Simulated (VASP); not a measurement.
A VASP calculation is set up with these files.

### KPOINTS
```
Automatic mesh
0
Gamma
6 6 4
0 0 0
```

POSCAR:
```
HfS2
1
    1.8150000000    -3.1436720000     0.0000000000
    1.8150000000     3.1436720000     0.0000000000
    0.0000000000     0.0000000000     5.8500000000
Hf S
1 2
Direct
  0.0000000000   0.0000000000   0.0000000000
  0.3333330000   0.6666670000   0.2500000000
  0.6666670000   0.3333330000   0.7500000000
```

### INCAR
```
SYSTEM = HfS2
PREC = Accurate
ENCUT = 400
EDIFF = 1E-6
NELM = 100
ALGO = Normal
LREAL = .FALSE.
LASPH = .TRUE.
ISMEAR = 0
SIGMA = 0.05
GGA = PE
LMAXMIX = 6
LWAVE = .FALSE.
LCHARG = .FALSE.
ISIF = 2
LSORBIT = .TRUE.
MAGMOM = 0 0 0 0 0 0 0 0 0
GGA_COMPAT = .FALSE.
```

POTCAR, in this order: Hf_pv S (PBE.64 set). Program: vasp_std.

Output of the run:

**standard output**
```
 POSCAR found type information on POSCAR HfS
 POSCAR found :  2 types and       3 ions
 Reading from existing POTCAR

 -----------------------------------------------------------------------------
|                                                                             |
|     EEEEEEE  RRRRRR   RRRRRR   OOOOOOO  RRRRRR      ###     ###     ###     |
|     E        R     R  R     R  O     O  R     R     ###     ###     ###     |
|     E        R     R  R     R  O     O  R     R     ###     ###     ###     |
|     EEEEE    RRRRRR   RRRRRR   O     O  RRRRRR       #       #       #      |
|     E        R   R    R   R    O     O  R   R                               |
|     E        R    R   R    R   O     O  R    R      ###     ###     ###     |
|     EEEEEEE  R     R  R     R  OOOOOOO  R     R     ###     ###     ###     |
|                                                                             |
|     ERROR: Noncollinear calculations require that VASP is compiled          |
|     without the flag -DNGXhalf and-DNGZhalf.                                |
|     You probably tried to run a noncollinear calculation                    |
|     (LNONCOLLINEAR=T) with the executable vasp_std. Use vasp_ncl            |
|     instead!                                                                |
|                                                                             |
|       ---->  I REFUSE TO CONTINUE WITH THIS SICK JOB ... BYE!!! <----       |
|                                                                             |
 -----------------------------------------------------------------------------
```

Task: Read the log: what went wrong, and how is it fixed?

Result: The cause: LSORBIT needs the non-collinear program vasp_ncl. VASP stops with an error: ERROR: Noncollinear calculations require that VASP is compiled without the flag -DNGXhalf and-DNGZhalf. You probably tried to run a noncollinear calculation (LNONCOLLINEAR=T) with the executable vasp_std. Use vasp_ncl instead! ----> I REFUSE TO CONTINUE WITH THIS SICK JOB ... BYE!!! <---- To mend it, run vasp_ncl.

The mended run (PBE GGA with spin-orbit coupling, plane waves, VASP's PBE PAW potentials (set 64)) converges, and its OSZICAR ends with
```
   1 F= -.23522902E+02 E0= -.23522902E+02  d E =-.176108E-19  mag=     0.0000     0.0000     0.0000
```

The compound is HfS2 in the 1T layered structure. The cell was not relaxed at this level.
